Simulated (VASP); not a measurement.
These are PBE GGA with spin-orbit coupling, VASP's PBE PAW potentials (set 64) (plane waves; VASP 6.6.1) values and carry that method's errors.

Input for VASP

KPOINTS:
```
K-points
0
Gamma
8 8 1
```

POSCAR:
```
Te2Pt
1
    4.0135650000     0.0000000000     0.0000000000
   -2.0067830000     3.4758500000     0.0000000000
    0.0000000000     0.0000000000    17.2632730000
Pt Te
1 2
Direct
  0.0000000000   0.0000000000   0.5000000000
  0.3333330000   0.6666670000   0.5945150000
  0.6666670000   0.3333330000   0.4054850000
```

**INCAR**
```
! general
SYSTEM        = Te2Pt
PREC          = Accurate
ENCUT         = 300
LREAL         = F
LASPH         = T

! electronic loop
EDIFF         = 1E-6
NELM          = 100
ALGO          = Normal
LMAXMIX       = 6

! smearing
ISMEAR        = -1
SIGMA         = 0.1

! functional
GGA           = PE
GGA_COMPAT    = F

! spin
MAGMOM        = 9*0.0
LSORBIT       = T
LNONCOLLINEAR = T

! ions
ISIF          = 2

! output
LWAVE         = F
LCHARG        = F
LORBIT        = 11
```

POTCAR, in this order: Pt Te (PBE.64 set). Program: vasp_ncl.

The run wrote:

OSZICAR:
```
       N       E                     dE             d eps       ncg     rms          rms(c)
DAV:   1     0.120889444605E+03    0.12089E+03   -0.54605E+03   600   0.707E+02
DAV:   2    -0.333655114378E-01   -0.12092E+03   -0.11540E+03   926   0.157E+02
DAV:   3    -0.136755614947E+02   -0.13642E+02   -0.13263E+02   728   0.583E+01
DAV:   4    -0.140649040531E+02   -0.38934E+00   -0.38715E+00   822   0.110E+01
DAV:   5    -0.140711965404E+02   -0.62925E-02   -0.62903E-02   798   0.157E+00    0.106E+01
DAV:   6    -0.137954195314E+02    0.27578E+00   -0.30839E+00   636   0.172E+01    0.748E+00
DAV:   7    -0.136010863365E+02    0.19433E+00   -0.82723E-01   630   0.999E+00    0.366E+00
DAV:   8    -0.135862636748E+02    0.14823E-01   -0.11917E-01   690   0.203E+00    0.144E+00
DAV:   9    -0.135713869395E+02    0.14877E-01   -0.46608E-02   690   0.223E+00    0.599E-01
DAV:  10    -0.135721012788E+02   -0.71434E-03   -0.56495E-03   704   0.450E-01    0.222E-01
DAV:  11    -0.135719867423E+02    0.11454E-03   -0.36273E-04   760   0.130E-01    0.919E-02
DAV:  12    -0.135719289224E+02    0.57820E-04   -0.21699E-04   736   0.122E-01    0.459E-02
DAV:  13    -0.135719219790E+02    0.69434E-05   -0.15811E-05   736   0.289E-02    0.121E-02
DAV:  14    -0.135719250091E+02   -0.30301E-05   -0.15919E-05   710   0.188E-02    0.126E-02
DAV:  15    -0.135719389933E+02   -0.13984E-04   -0.19783E-05   654   0.239E-02    0.865E-03
DAV:  16    -0.135719471512E+02   -0.81579E-05   -0.82280E-06   668   0.153E-02    0.373E-03
DAV:  17    -0.135719601436E+02   -0.12992E-04   -0.26991E-06   586   0.651E-03    0.475E-03
DAV:  18    -0.135719908816E+02   -0.30738E-04   -0.20723E-06   518   0.581E-03    0.293E-03
DAV:  19    -0.135720009936E+02   -0.10112E-04   -0.43373E-07   532   0.260E-03    0.276E-03
DAV:  20    -0.135720141202E+02   -0.13127E-04   -0.23794E-07   448   0.330E-03    0.221E-03
DAV:  21    -0.135720229799E+02   -0.88597E-05   -0.28435E-07   498   0.159E-03    0.135E-03
DAV:  22    -0.135720237789E+02   -0.79892E-06   -0.10751E-08   462   0.651E-04
   1 F= -.13572024E+02 E0= -.13549990E+02  d E =-.440669E-01  mag=     0.0000    -0.0000    -0.0000
```

OUTCAR:
```
------------------------ aborting loop because EDIFF is reached ----------------------------------------
  FORCE on cell =-STRESS in cart. coord.  units (eV):
  Direction    XX          YY          ZZ          XY          YZ          ZX
  --------------------------------------------------------------------------------------
  Total       -3.7830788     -3.7830804     -5.7712015      0.0000005      0.0000000     -0.0000000
  in kB      -25.1675827    -25.1675936    -38.3939111      0.0000036      0.0000000     -0.0000000
  external PRESSURE =     -29.5763625 kB  Pullay stress =       0.0000000 kB
  volume of cell :      240.83
      direct lattice vectors                 reciprocal lattice vectors
     4.013565000  0.000000000  0.000000000     0.249155053  0.143849742  0.000000000
    -2.006783000  3.475850000  0.000000000     0.000000000  0.287699412  0.000000000
     0.000000000  0.000000000 17.263273000     0.000000000  0.000000000  0.057926443
  FREE ENERGIE OF THE ION-ELECTRON SYSTEM (eV)
  ---------------------------------------------------
  free  energy   TOTEN  =       -13.5720237789 eV

  energy  without entropy=      -13.5279568874  energy(sigma->0) =      -13.54999033

 total charge

# of ion       s       p       d       tot
------------------------------------------
    1        0.608   0.489   7.942   9.039
    2        1.393   1.837   0.034   3.264
    3        1.393   1.837   0.034   3.264
--------------------------------------------------
tot          3.394   4.163   8.011  15.568

 magnetization (x)

# of ion       s       p       d       tot
------------------------------------------
    1        0.000   0.000   0.000   0.000
    2        0.000   0.000   0.000   0.000
    3        0.000   0.000   0.000   0.000
--------------------------------------------------
tot          0.000   0.000   0.000   0.000

 magnetization (y)

# of ion       s       p       d       tot
------------------------------------------
    1        0.000   0.000   0.000   0.000
    2        0.000   0.000  -0.000   0.000
    3        0.000  -0.000  -0.000  -0.000
--------------------------------------------------
tot          0.000   0.000  -0.000  -0.000

 magnetization (z)

# of ion       s       p       d       tot
------------------------------------------
    1       -0.000   0.000  -0.000  -0.000
    2        0.000   0.000   0.000   0.000
    3        0.000   0.000   0.000   0.000
--------------------------------------------------
tot         -0.000   0.000  -0.000  -0.000

 Ion:    1  E_soc:     -0.6964572

 Ion:    2  E_soc:     -0.2112756

 Ion:    3  E_soc:     -0.2112756
```
(Selected blocks of OUTCAR.)

At this cut-off the stress carries a Pulay error, which pulls relaxed volumes low. The cell holds a wide vacuum, so values per volume refer to the whole cell.

The cell is a sheet with vacuum, built from a generated structure.
